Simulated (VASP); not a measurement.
The system is Mg2TeS.

```
Mg Te S
1.0
     2.17131    1.25360    7.06313
    -2.17131    1.25360    7.06313
     0.00000   -2.50721    7.06313
Mg Te S
2 1 1
Cartesian
  0.0000 0.0000 18.7066
  0.0000 0.0000 7.7788
  0.0000 0.0000 10.5856
  0.0000 0.0000 0.0105
```

The cell was built by a generator and needn't be a form met in nature.

| Property | Result |
| --- | --- |
| Program | VASP 6.6.1 |
| Task | relaxation of cell and atoms |
| Functional | PBE |
| Potentials or basis | VASP PAW PBE potentials, release 64 (Mg, Te, S) |
| Cutoff | 520 eV |
| k mesh | 4 × 4 × 4 |
| Occupations | gaussian, width 0.15 eV |
| Spin | no spin polarisation |

At the start: pressure -0.4 GPa; volume 28.84 Å³/atom.

Task: Where does the relaxation end?

Result: Over 4 steps the energy falls by 4.7 meV/atom and the volume is 28.29 Å³/atom (-1.9 %); space group R3m (No. 160, to 0.05 Å).

Step by step:
| step | energy change (eV) | largest force (eV/Å) | pressure (GPa) | volume (Å³) |
| --- | --- | --- | --- | --- |
| 1 | 0.0000 | 0.3601 | -0.42 | 115.35 |
| 2 | -0.0104 | 0.2251 | -0.08 | 114.09 |
| 3 | -0.0140 | 0.1425 | 0.45 | 112.52 |
| 4 | -0.0187 | 0.0503 | 0.19 | 113.18 |

Final structure:
```
Mg Te S
1.0
     2.15244    1.24271    7.05191
    -2.15244    1.24271    7.05191
     0.00000   -2.48542    7.05191
Mg Te S
2 1 1
Cartesian
  0.0000 0.0000 18.7318
  0.0000 0.0000 7.7320
  0.0000 0.0000 10.5335
  0.0000 0.0000 0.0252
```

Caveat: the k mesh is coarse (spacing up to 0.42 Å⁻¹), so the values aren't converged; the relaxation stopped at a loose force limit of 0.08 eV/Å, so its end isn't a converged minimum.

The PBE cell relaxation behind this (4 atoms in its input) took 24 s on one MPI rank of Intel Xeon 6975P-C (Granite Rapids). Launch command: `mpirun -np 1 vasp_std > vasp.out`. The host was shared with other jobs, which can slow a run.
